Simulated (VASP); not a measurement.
Method: PBE GGA, VASP's PBE PAW potentials (set 64) (plane waves; VASP).

The input files of a VASP run:

### INCAR
```
SYSTEM=ZnF2
PREC=Accurate; ENCUT=620; LREAL=.FALSE.
LASPH=.TRUE.
EDIFF=1E-6; NELM=100; ALGO=Normal
LMAXMIX=4
ISMEAR=0; SIGMA=0.05
GGA=PE
IBRION=2; NSW=40; ISIF=3
EDIFFG=-0.02; PSTRESS=300
LWAVE=.FALSE.; LCHARG=.FALSE.
```

### KPOINTS
```
Automatic
0
gamma
  5 5 7
0 0 0
```

POSCAR:
```
ZnF2
1
    4.4333739521     0.0000000000     0.0000000000
    0.0000000000     4.4333739521     0.0000000000
    0.0000000000     0.0000000000     3.0802817057
Zn F
2 4
Direct
  1.0000000000   1.0000000000   0.0000000000
  0.5000000000   0.5000000000   0.5000000000
  0.3030504740   0.3030504740   1.0000000000
  0.8030504740   0.1969495260   0.5000000000
  0.1969495260   0.8030504740   0.5000000000
  0.6969495260   0.6969495260   0.0000000000
```

POTCAR, in this order: Zn F (PBE.64 set). Program: vasp_std.

Problem. What does the run give for the energy per atom (σ→0, without the PV term) and band gap (on the k-mesh)?

Solution. 
The energy per atom (σ→0) is -3.702 eV/atom. The band gap (on the k-mesh) is 3.66 eV.

File OSZICAR:
```
...
DAV:   9    -0.222122737144E+02    0.30832E-01   -0.11447E-01  2511   0.113E+01    0.252E-01
DAV:  10    -0.222150498324E+02   -0.27761E-02   -0.36824E-02  2281   0.251E+00    0.196E-01
DAV:  11    -0.222146405425E+02    0.40929E-03   -0.35427E-03  2322   0.134E+00    0.625E-02
DAV:  12    -0.222147615176E+02   -0.12098E-03   -0.96862E-04  1579   0.250E-01    0.339E-02
DAV:  13    -0.222147399967E+02    0.21521E-04   -0.56803E-05  2069   0.143E-01    0.119E-02
DAV:  14    -0.222147393740E+02    0.62276E-06   -0.16338E-05  2011   0.431E-02    0.423E-03
DAV:  15    -0.222147391015E+02    0.27243E-06   -0.23536E-06  1302   0.447E-02
   1 F= -.10878478E+02 E0= -.10878478E+02  d E =-.108785E+02
```

The compound is ZnF2 in the rutile structure. It was relaxed first under an external pressure of 30 GPa, with the rutile symmetry kept; real ZnF2 goes over to other, denser structures well below this pressure. With PSTRESS set, F and E0 in the last line of OSZICAR are enthalpies, which include the PV term; the DAV lines give the energy without it.
